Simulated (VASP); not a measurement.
Data:

```xyz
3
Lattice="2.0592 -3.5667 0.0000 2.0592 3.5667 0.0000 0.0000 0.0000 5.1798" Properties=species:S:1:pos:R:3 pbc="T T T"
Te     2.0592     1.1889     1.3640
Te     2.0592    -1.1889     3.8158
Pt     2.0592    -3.5667     0.0000
```

All values below come from MS2 meta-GGA, VASP's PBE PAW potentials (set 64) (plane waves; VASP). Settings: 520 eV cut-off, 9×9×6 Γ-centred mesh, first-order Methfessel-Paxton smearing of 0.10 eV, potentials Te Pt.

### Question
The ions and cell shape at fixed volume are relaxed. Which structure does the run end with?

### Answer

```xyz
3
Lattice="2.0287 -3.5139 0.0000 2.0287 3.5139 0.0000 0.0000 0.0000 5.3367" Properties=species:S:1:pos:R:3 pbc="T T T"
Te     2.0287     1.1713     1.3404
Te     2.0287    -1.1713     3.9964
Pt     4.0575     0.0000     0.0000
```
Space group P-3m1 (164), at a tolerance of 0.03 Å.

### Question
How much energy does the relaxation gain?

### Answer
The energy (σ→0) changes by -15.7 meV/atom, in 6 ionic steps.

The compound is PtTe2 in the 1T layered structure. This cell is one point of a volume scan, at 1.06 of the reference volume. Symmetry was kept, so distortions that lower it aren't found.
